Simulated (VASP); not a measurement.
# LiCu3S3 (Pm-3m) in VASP: single point with PBE

Aim: the single point of LiCu3S3 with PBE.

All numbers are computed with VASP 6.6.1; they aren't measurements. Logs are shortened: lines on timing, memory, paths and dates and some standing lists are left out, and cuts for length are marked.

**1. The cell of the first run**

Symmetry: Pm-3m, No. 221, cubic system. Conventional cell: a = 4.779 Å, b = 4.779 Å, c = 4.779 Å, α = 90.00°, β = 90.00°, γ = 90.00°. Cu (site symmetry 4/mmm) has 4 S at 2.39 Å within 3.2 Å. S (site symmetry 4/mmm) has 4 Cu at 2.39 Å and 2 Li at 2.39 Å within 3.2 Å. Within 3.2 Å of Li (site symmetry m-3m) lie 6 S at 2.39 Å.

**2. Single point, PBE, collinear spin**

INCAR

```
ALGO = Normal ; EDIFF = 1E-7
ENCUT = 520 ; GGA = PE
ISIF = 2 ; ISMEAR = -1
ISPIN = 2 ; LASPH = True
LCHARG = False ; LMAXMIX = 4
LORBIT = 11 ; LREAL = False
LWAVE = False ; MAGMOM = 0.6 0.6 0.6 0 0 0 0
NBANDS = 40 ; NELM = 150
PREC = Accurate ; SIGMA = 0.05
```

KPOINTS

```
k-points
0
Gamma
  6 6 6
```

POSCAR

```
LiCu3S3
1.0
    4.7789282168      0.0000000000      0.0000000000
    0.0000000000      4.7789282168      0.0000000000
    0.0000000000      0.0000000000      4.7789282168
Cu S Li
3 3 1
Direct
    0.5000000000      0.0000000000      0.0000000000
    0.0000000000      0.0000000000      0.5000000000
    0.0000000000      0.5000000000      0.0000000000
    0.0000000000      0.5000000000      0.5000000000
    0.5000000000      0.5000000000      0.0000000000
    0.5000000000      0.0000000000      0.5000000000
    0.5000000000      0.5000000000      0.5000000000
```

Potentials or basis: VASP PAW PBE potentials, release 64 (Cu, S, Li_sv).

The run is started by

```
cat potpaw_PBE.64/Cu/POTCAR potpaw_PBE.64/S/POTCAR potpaw_PBE.64/Li_sv/POTCAR > POTCAR
mpirun -np 1 vasp_std > vasp.out
```

OUTCAR:

```text
EDIFF = 1E-7
   ENCUT = 520
   GGA = PE
   ISIF = 2
   ISMEAR = -1
   ISPIN = 2
   LASPH = True
   LORBIT = 11
   LREAL = False
   NELM = 150
   PREC = Accurate

 ion  position               nearest neighbor table
   1  0.500  0.000  0.000-   5 2.39   6 2.39   6 2.39   5 2.39
   2  0.000  0.000  0.500-   4 2.39   6 2.39   4 2.39   6 2.39
   3  0.000  0.500  0.000-   4 2.39   5 2.39   4 2.39   5 2.39
   4  0.000  0.500  0.500-   2 2.39   3 2.39   7 2.39   3 2.39   2 2.39   7 2.39
   5  0.500  0.500  0.000-   1 2.39   3 2.39   7 2.39   7 2.39   1 2.39   3 2.39
   6  0.500  0.000  0.500-   1 2.39   2 2.39   7 2.39   1 2.39   7 2.39   2 2.39
   7  0.500  0.500  0.500-   4 2.39   5 2.39   6 2.39   5 2.39   6 2.39   4 2.39

  LATTYP: Found a simple cubic cell.
 ALAT       =     4.7789282168

  Lattice vectors:

 A1 = (   4.7789282168,   0.0000000000,   0.0000000000)
 A2 = (   0.0000000000,   4.7789282168,   0.0000000000)
 A3 = (   0.0000000000,   0.0000000000,   4.7789282168)

Analysis of symmetry for initial positions (statically):
=====================================================================
 Subroutine PRICEL returns:
 Original cell was already a primitive cell.

 Routine SETGRP: Setting up the symmetry group for a
 simple cubic supercell.

 Subroutine GETGRP returns: Found 48 space group operations
 (whereof 48 operations were pure point group operations)
 out of a pool of 48 trial point group operations.

The static configuration has the point symmetry O_h .

Analysis of symmetry for dynamics (positions and initial velocities):
=====================================================================
 Subroutine PRICEL returns:
 Original cell was already a primitive cell.

 Routine SETGRP: Setting up the symmetry group for a
 simple cubic supercell.

 Subroutine GETGRP returns: Found 48 space group operations
 (whereof 48 operations were pure point group operations)
 out of a pool of 48 trial point group operations.

The dynamic configuration has the point symmetry O_h .

Analysis of structural, dynamic, and magnetic symmetry:
=====================================================================
 Subroutine PRICEL returns:
 Original cell was already a primitive cell.

 Routine SETGRP: Setting up the symmetry group for a
 simple cubic supercell.

 Subroutine GETGRP returns: Found 48 space group operations
 (whereof 48 operations were pure point group operations)
 out of a pool of 48 trial point group operations.

The overall configuration has the point symmetry O_h .

 Subroutine INISYM returns: Found 48 space group operations
 (whereof 48 operations are pure point group operations),
 and found     1 'primitive' translations

----------------------------------------------------------------------------------------

                                     Primitive cell

  volume of cell :     109.1419

  direct lattice vectors                    reciprocal lattice vectors
     4.778928217  0.000000000  0.000000000     0.209251940  0.000000000  0.000000000
     0.000000000  4.778928217  0.000000000     0.000000000  0.209251940  0.000000000
     0.000000000  0.000000000  4.778928217     0.000000000  0.000000000  0.209251940

  length of vectors
     4.778928217  4.778928217  4.778928217     0.209251940  0.209251940  0.209251940

  position of ions in fractional coordinates (direct lattice)
     0.500000000  0.000000000  0.000000000
     0.000000000  0.000000000  0.500000000
     0.000000000  0.500000000  0.000000000
     0.000000000  0.500000000  0.500000000
     0.500000000  0.500000000  0.000000000
     0.500000000  0.000000000  0.500000000
     0.500000000  0.500000000  0.500000000

  ion indices of the primitive-cell ions
   primitive index   ion index
                 1           1
                 2           2
                 3           3
                 4           4
                 5           5
                 6           6
                 7           7

----------------------------------------------------------------------------------------

 KPOINTS: k-points

Automatic generation of k-mesh.
 Grid dimensions read from file:
 generate k-points for:    6    6    6

 Generating k-lattice:

  Cartesian coordinates                     Fractional coordinates (reciprocal lattice)
     0.034875323  0.000000000  0.000000000     0.166666667  0.000000000  0.000000000
     0.000000000  0.034875323  0.000000000     0.000000000  0.166666667  0.000000000
     0.000000000  0.000000000  0.034875323     0.000000000  0.000000000  0.166666667

  Length of vectors
     0.034875323  0.034875323  0.034875323

  Shift w.r.t. Gamma in fractional coordinates (k-lattice)
     0.000000000  0.000000000  0.000000000

 Subroutine IBZKPT returns following result:
 ===========================================

 Found     20 irreducible k-points:

 Following reciprocal coordinates:
            Coordinates               Weight
  0.000000  0.000000  0.000000      1.000000
  0.166667  0.000000  0.000000      6.000000
  0.333333  0.000000  0.000000      6.000000
  0.500000  0.000000  0.000000      3.000000
  0.166667  0.166667  0.000000     12.000000
  0.333333  0.166667  0.000000     24.000000
[... 12 lines left out ...]
  0.500000  0.500000  0.333333      6.000000
  0.500000  0.500000  0.500000      1.000000
   k-points           NKPTS =     20   k-points in BZ     NKDIM =     20   number of bands    NBANDS=     40
   number of dos      NEDOS =    301   number of ions     NIONS =      7
   total plane-waves  NPLWV =  46656
   dimension x,y,z NGX =    36 NGY =   36 NGZ =   36
   dimension x,y,z NGXF=    72 NGYF=   72 NGZF=   72
   ions per type =               3   3   1
   NGX,Y,Z   is equivalent  to a cutoff of  12.52, 12.52, 12.52 a.u.
   NGXF,Y,Z  is equivalent  to a cutoff of  25.05, 25.05, 25.05 a.u.
 SYSTEM =  unknown system
   PREC   = accura    normal or accurate (medium, high low for compatibility)
   ISTART =      0    job   : 0-new  1-cont  2-samecut
   ICHARG =      2    charge: 1-file 2-atom 10-const
   ISPIN  =      2    spin polarized calculation?
   LNONCOLLINEAR =      F non collinear calculations
   LSORBIT =      F    spin-orbit coupling
   LASPH  =      T    aspherical Exc in radial PAW
   ENCUT  =  520.0 eV  38.22 Ry    6.18 a.u.   8.89  8.89  8.89*2*pi/ulx,y,z
   NELM   =    150;   NELMIN=  2; NELMDL= -5     # of ELM steps
   EDIFF  = 0.1E-06   stopping-criterion for ELM
   LREAL  =      F    real-space projection
   EDIFFG = 0.1E-05   stopping-criterion for IOM
   NSW    =      0    number of steps for IOM
   IBRION =     -1    ionic relax: 0-MD 1-quasi-New 2-CG
   NFREE  =      0    steps in history (QN), initial steepest desc. (CG)
   ISIF   =      2    stress and relaxation
   ISYM   =      2    0-nonsym 1-usesym 2-fastsym
   POTIM  = 0.5000    time-step for ionic-motion
   TEBEG  =    0.0;   TEEND  =   0.0 temperature during run
   PSTRESS=    0.0 pullay stress
   NELECT =      54.0000    total number of electrons
   NUPDOWN=      -1.0000    fix difference up-down
   EMIN   =  10.00;   EMAX   =-10.00  energy-range for DOS
   EFERMI =   0.00;   METHOD = LEGACY
   ISMEAR =    -1;   SIGMA  =   0.05  broadening in eV -4-tet -1-fermi 0-gaus
   EFERMI_NEDOS =   21; number of points for ismear=-14 and -15
   IALGO  =     38    algorithm
   IMIX   =      4    mixing-type and parameters
     AMIX     =   0.40;   BMIX     =  1.00
     AMIX_MAG =   1.60;   BMIX_MAG =  1.00
  volume/ion in A,a.u.               =      15.59       105.22
  Fermi-wavevector in a.u.,A,eV,Ry     =   1.294819  2.446852 22.810916  1.676555
  Thomas-Fermi vector in A             =   2.426377
   LORBIT       =     11    0 simple, 1 ext, 2 COOP (PROOUT), +10 PAW based schemes
   GGA     = PE    functional components
   LHFCALC =     F    Hartree Fock is set to
   AEXX    =    0.0000 exact exchange contribution
   IVDW    =     0    specifies the selected vdW correction
   LEPSILON=     F    determine dielectric tensor
   LRPA    =     F    only Hartree local field effects (RPA)
 spin polarized calculation
  energy-cutoff  :      520.00
  volume of cell :      109.14
 maximum number of plane-waves:      3016
 NGX is ok and might be reduce to    36
   NGX = 17   NGY = 17   NGZ = 17

 number of electron      54.0000083 magnetization       0.0002059

 number of electron      54.0000083 magnetization      -0.0001828

 Free energy of the ion-electron system (eV)
  ---------------------------------------------------
  ext. energy  EPLUGINS =         0.00000000
  ---------------------------------------------------
  free energy    TOTEN  =       -27.12785091 eV

  energy without entropy =      -27.08904376  energy(sigma->0) =      -27.10844734

 E-fermi :   4.8798     XC(G=0): -10.4478

 val. band max:        4.8107297472   @ k =   0.3333   0.1667   0.1667
 cond. band min:       4.8967810819   @ k =   0.3333   0.3333   0.1667
 fundamental gap:      0.0860513347
 Fermi energy:         4.8797581159

 spin component 1

 k-point     1 :       0.0000    0.0000    0.0000
  band No.  band energies     occupation
      1     -39.2526      1.00000
      2      -8.8362      1.00000
      3      -7.0113      1.00000
      4      -7.0113      1.00000
      5       0.1176      1.00000
      6       0.1176      1.00000
[... 31 lines left out ...]
     38      12.2193      0.00000
     39      16.2819      0.00000

 k-point     2 :       0.1667    0.0000    0.0000
  band No.  band energies     occupation
      1     -39.2526      1.00000
      2      -8.7356      1.00000
      3      -7.1485      1.00000
      4      -6.9691      1.00000
      5       0.0235      1.00000
      6       0.1883      1.00000
[... 745 lines left out ...]
     38      12.4351      0.00000
     39      13.0166      0.00000

 k-point    20 :       0.5000    0.5000    0.5000
  band No.  band energies     occupation
      1     -39.2525      1.00000
      2      -7.4042      1.00000
      3      -7.4042      1.00000
      4      -7.4042      1.00000
      5      -1.0838      1.00000
      6      -1.0838      1.00000
[... 31 lines left out ...]
     38      12.8656      0.00000
     39      12.9791      0.00000
 Fermi energy:         4.8797581159

 spin component 2

 k-point     1 :       0.0000    0.0000    0.0000
  band No.  band energies     occupation
      1     -39.2527      1.00000
      2      -8.8362      1.00000
      3      -7.0113      1.00000
      4      -7.0113      1.00000
      5       0.1176      1.00000
      6       0.1176      1.00000
[... 31 lines left out ...]
     38      12.2192      0.00000
     39      16.2819      0.00000

 k-point     2 :       0.1667    0.0000    0.0000
  band No.  band energies     occupation
      1     -39.2526      1.00000
      2      -8.7356      1.00000
      3      -7.1486      1.00000
      4      -6.9691      1.00000
      5       0.0234      1.00000
      6       0.1883      1.00000
[... 745 lines left out ...]
     38      12.4351      0.00000
     39      13.0165      0.00000

 k-point    20 :       0.5000    0.5000    0.5000
  band No.  band energies     occupation
      1     -39.2525      1.00000
      2      -7.4042      1.00000
      3      -7.4042      1.00000
      4      -7.4042      1.00000
      5      -1.0838      1.00000
      6      -1.0838      1.00000
[... 31 lines left out ...]
     38      12.8654      0.00000
     39      12.9791      0.00000
 [bands above 39 left out]

------------------------ aborting loop because EDIFF is reached ----------------------------------------

  FORCE on cell =-STRESS in cart. coord.  units (eV):
  Direction    XX          YY          ZZ          XY          YZ          ZX
  --------------------------------------------------------------------------------------
  -------------------------------------------------------------------------------------
  Total        0.0833661      0.0833661      0.0833661     -0.0000000     -0.0000000      0.0000000
  in kB        1.2237952      1.2237952      1.2237952     -0.0000000     -0.0000000      0.0000000
  external PRESSURE =       1.2237952 kB  Pullay stress =       0.0000000 kB

 VOLUME and BASIS-vectors are now :
 -----------------------------------------------------------------------------
  energy-cutoff  :      520.00
  volume of cell :      109.14
      direct lattice vectors                 reciprocal lattice vectors
     4.778928217  0.000000000  0.000000000     0.209251940  0.000000000  0.000000000
     0.000000000  4.778928217  0.000000000     0.000000000  0.209251940  0.000000000
     0.000000000  0.000000000  4.778928217     0.000000000  0.000000000  0.209251940

 POSITION                                       TOTAL-FORCE (eV/Angst)
 -----------------------------------------------------------------------------------
      2.38946      0.00000      0.00000         0.000000      0.000000      0.000000
      0.00000      0.00000      2.38946         0.000000      0.000000      0.000000
      0.00000      2.38946      0.00000         0.000000      0.000000      0.000000
      0.00000      2.38946      2.38946         0.000000      0.000000      0.000000
      2.38946      2.38946      0.00000         0.000000      0.000000      0.000000
      2.38946      0.00000      2.38946         0.000000      0.000000      0.000000
      2.38946      2.38946      2.38946         0.000000      0.000000      0.000000
 -----------------------------------------------------------------------------------
    total drift:                                0.000000     -0.000000     -0.000000

  FREE ENERGIE OF THE ION-ELECTRON SYSTEM (eV)
  ---------------------------------------------------
  free  energy   TOTEN  =       -27.1278509141 eV

  energy  without entropy=      -27.0890437563  energy(sigma->0) =      -27.10844734

 total charge

# of ion       s       p       d       tot
------------------------------------------
    1        0.361   0.275   9.202   9.839
    2        0.361   0.275   9.202   9.839
    3        0.361   0.275   9.202   9.839
    4        1.339   2.368   0.000   3.707
    5        1.339   2.368   0.000   3.707
    6        1.339   2.368   0.000   3.707
    7        2.026   0.076   0.000   2.102
--------------------------------------------------
tot          7.126   8.007  27.607  42.740

 magnetization (x)

# of ion       s       p       d       tot
------------------------------------------
    1       -0.000  -0.000  -0.000  -0.000
    2       -0.000  -0.000  -0.000  -0.000
    3       -0.000  -0.000  -0.000  -0.000
    4       -0.000  -0.000   0.000  -0.000
    5       -0.000  -0.000   0.000  -0.000
    6       -0.000  -0.000   0.000  -0.000
    7       -0.000  -0.000   0.000  -0.000
--------------------------------------------------
tot         -0.000  -0.000  -0.000  -0.000
```

It took 3 min on 1 thread of AMD EPYC 7R13 (Zen 3), shared host; peak memory 0.28 GiB.

What came out:

```yaml
Free_energy: -27.1279 eV
Band_gap_on_the_k_mesh: zero (filled and empty bands overlap)
Net_moment: 0.00 μB per cell
Valence_electrons_inside_the_program's_atomic_spheres: Cu 9.84; S 3.71; Li 2.10
```

Caveat: the cutoff is under 1.25 times the usual one of these potentials, so pressure, stress and relaxed cells hold a basis-set (Pulay) error.

The gap in the log of VASP goes by the Fermi energy; the results here count the filled bands.